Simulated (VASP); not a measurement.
Output of a VASP run:

**OUTCAR**
```
 ion  position               nearest neighbor table
   1  0.000  0.000  0.000-   2 3.48   2 3.48   2 3.48   2 3.48   2 3.48   2 3.48   2 3.48   2 3.48
  LATTYP: Found a simple cubic cell.
 ALAT       =     4.0232869654
 Subroutine PRICEL returns:
 Original cell was already a primitive cell.
 Subroutine GETGRP returns: Found 48 space group operations
The static configuration has the point symmetry O_h .
The dynamic configuration has the point symmetry O_h .
 Subroutine INISYM returns: Found 48 space group operations
 Subroutine IBZKPT returns following result:
 Found     20 irreducible k-points:

 Following reciprocal coordinates:
            Coordinates               Weight
  0.000000  0.000000  0.000000      1.000000
  0.166667  0.000000  0.000000      6.000000
  0.333333  0.000000  0.000000      6.000000
  0.500000  0.000000  0.000000      3.000000
  0.166667  0.166667  0.000000     12.000000
  0.333333  0.166667  0.000000     24.000000
  0.500000  0.166667  0.000000     12.000000
  0.333333  0.333333  0.000000     12.000000
  0.500000  0.333333  0.000000     12.000000
  0.500000  0.500000  0.000000      3.000000
  0.166667  0.166667  0.166667      8.000000
  0.333333  0.166667  0.166667     24.000000
  0.500000  0.166667  0.166667     12.000000
  0.333333  0.333333  0.166667     24.000000
  0.500000  0.333333  0.166667     24.000000
  0.500000  0.500000  0.166667      6.000000
  0.333333  0.333333  0.333333      8.000000
  0.500000  0.333333  0.333333     12.000000
  0.500000  0.500000  0.333333      6.000000
  0.500000  0.500000  0.500000      1.000000
   k-points           NKPTS =     20   k-points in BZ     NKDIM =     20   number of bands    NBANDS=     12
   number of dos      NEDOS =    301   number of ions     NIONS =      2
   total plane-waves  NPLWV =  21952
   dimension x,y,z NGX =    28 NGY =   28 NGZ =   28
   dimension x,y,z NGXF=    56 NGYF=   56 NGZF=   56
   ions per type =               1   1
   PREC   = accura    normal or accurate (medium, high low for compatibility)
   ISTART =      0    job   : 0-new  1-cont  2-samecut
   ICHARG =      2    charge: 1-file 2-atom 10-const
   ISPIN  =      1    spin polarized calculation?
   LNONCOLLINEAR =      F non collinear calculations
   LSORBIT =      F    spin-orbit coupling
   INIWAV =      1    electr: 0-lowe 1-rand  2-diag
   ENCUT  =  400.0 eV  29.40 Ry    5.42 a.u.   6.56  6.56  6.56*2*pi/ulx,y,z
   NELM   =    100;   NELMIN=  2; NELMDL= -5     # of ELM steps
   EDIFF  = 0.1E-05   stopping-criterion for ELM
   LREAL  =      F    real-space projection
   NLSPLINE    = F    spline interpolate recip. space projectors
   LMAXMIX     =    4 max onsite mixed and CHGCAR
   VOSKOWN=      0    Vosko Wilk Nusair interpolation
   EDIFFG = -.1E-01   stopping-criterion for IOM
   NSW    =     60    number of steps for IOM
   NBLOCK =      1;   KBLOCK =     60    inner block; outer block
   IBRION =      2    ionic relax: 0-MD 1-quasi-New 2-CG
   NFREE  =      1    steps in history (QN), initial steepest desc. (CG)
   ISIF   =      3    stress and relaxation
   ISYM   =      2    0-nonsym 1-usesym 2-fastsym
   TEIN   =    0.0    initial temperature
   TEBEG  =    0.0;   TEEND  =   0.0 temperature during run
   SMASS  =  -3.00    Nose mass-parameter (am)
   PSTRESS=    0.0 pullay stress
   NELECT =      16.0000    total number of electrons
   EFERMI =   0.00;   METHOD = LEGACY
   ISMEAR =     0;   SIGMA  =   0.05  broadening in eV -4-tet -1-fermi 0-gaus
   IALGO  =     38    algorithm
   LDIAG  =      T    sub-space diagonalisation (order eigenvalues)
   IMIX   =      4    mixing-type and parameters
     AMIX     =   0.40;   BMIX     =  1.00
     AMIX_MAG =   1.60;   BMIX_MAG =  1.00
     AMIN     =   0.10
   GGA     = PS    functional components
   VOSKOWN =     0    Vosko Wilk Nusair interpolation
   LHFCALC =     F    Hartree Fock is set to
   LHFONE  =     F    Hartree Fock one center treatment
   AEXX    =    0.0000 exact exchange contribution
...
```

OSZICAR:
```
       N       E                     dE             d eps       ncg     rms          rms(c)
DAV:   1     0.607059732197E+02    0.60706E+02   -0.62788E+03   480   0.959E+02
DAV:   2    -0.507023069351E+01   -0.65776E+02   -0.62605E+02   576   0.188E+02
DAV:   3    -0.839967089982E+01   -0.33294E+01   -0.32966E+01   652   0.389E+01
DAV:   4    -0.853177324747E+01   -0.13210E+00   -0.13191E+00   688   0.740E+00
DAV:   5    -0.853413814902E+01   -0.23649E-02   -0.23647E-02   692   0.955E-01    0.144E+01
DAV:   6    -0.841961555753E+01    0.11452E+00   -0.18043E-01   604   0.246E+00    0.898E+00
DAV:   7    -0.840503874981E+01    0.14577E-01   -0.22433E-01   676   0.305E+00    0.773E-01
DAV:   8    -0.840155092670E+01    0.34878E-02   -0.33111E-02   588   0.910E-01    0.255E-01
DAV:   9    -0.840166461823E+01   -0.11369E-03   -0.11269E-03   628   0.226E-01    0.114E-01
DAV:  10    -0.840171845568E+01   -0.53837E-04   -0.76612E-05   608   0.585E-02    0.210E-02
DAV:  11    -0.840172380877E+01   -0.53531E-05   -0.13040E-05   636   0.222E-02    0.179E-02
DAV:  12    -0.840172357266E+01    0.23611E-06   -0.81172E-07   424   0.565E-03
   1 F= -.84017236E+01 E0= -.84017235E+01  d E =-.840172E+01
```

OUTCAR:
```
------------------------ aborting loop because EDIFF is reached ----------------------------------------
  FORCE on cell =-STRESS in cart. coord.  units (eV):
  Direction    XX          YY          ZZ          XY          YZ          ZX
  --------------------------------------------------------------------------------------
  Total       -0.0170668     -0.0170668     -0.0170668     -0.0000000     -0.0000000     -0.0000000
  in kB       -0.4198757     -0.4198757     -0.4198757     -0.0000000     -0.0000000     -0.0000000
  external PRESSURE =      -0.4198757 kB  Pullay stress =       0.0000000 kB
  volume of cell :       65.12
      direct lattice vectors                 reciprocal lattice vectors
     4.023286965  0.000000000  0.000000000     0.248552989  0.000000000  0.000000000
     0.000000000  4.023286965  0.000000000     0.000000000  0.248552989  0.000000000
     0.000000000  0.000000000  4.023286965     0.000000000  0.000000000  0.248552989
 POSITION                                       TOTAL-FORCE (eV/Angst)
 -----------------------------------------------------------------------------------
      0.00000      0.00000      0.00000         0.000000      0.000000      0.000000
      2.01164      2.01164      2.01164         0.000000      0.000000      0.000000
 -----------------------------------------------------------------------------------
    total drift:                               -0.000000      0.000000      0.000000
  FREE ENERGIE OF THE ION-ELECTRON SYSTEM (eV)
  ---------------------------------------------------
  free  energy   TOTEN  =        -8.4017235727 eV

  energy  without entropy=       -8.4017233683  energy(sigma->0) =       -8.40172347

 reached required accuracy - stopping structural energy minimisation
```
(Selected blocks of OUTCAR.)

### POSCAR
```
SrTe
1
    4.0232869654    -0.0000000000     0.0000000000
   -0.0000000000     4.0232869654    -0.0000000000
   -0.0000000000     0.0000000000     4.0232869654
Sr Te
1 1
Direct
  0.0000000000   0.0000000000   0.0000000000
  0.5000000000   0.5000000000   0.5000000000
```

Write an INCAR and KPOINTS that could have produced this output.

Several could match; the one computed here: the input of the run itself, PBEsol GGA, plane waves, VASP's PBE PAW potentials (set 64).

INCAR:
```
SYSTEM = SrTe
PREC = Accurate
ENCUT = 400
EDIFF = 1E-6
NELM = 100
ALGO = Normal
LREAL = .FALSE.
LASPH = .TRUE.
ISMEAR = 0
SIGMA = 0.05
GGA = PS
LMAXMIX = 4
LWAVE = .FALSE.
LCHARG = .FALSE.
IBRION = 2
ISIF = 3
NSW = 60
EDIFFG = -0.01
```

**KPOINTS**
```
Automatic mesh
0
Gamma
6 6 6
0 0 0
```

POTCAR, in this order: Sr_sv Te (PBE.64 set). Program: vasp_std.

The structure was generated: SrTe was put into the CsCl type type (Pm-3m), which need not be its known phase. It was relaxed first, which changed the volume by -20 %. The start is the result of an earlier pass.
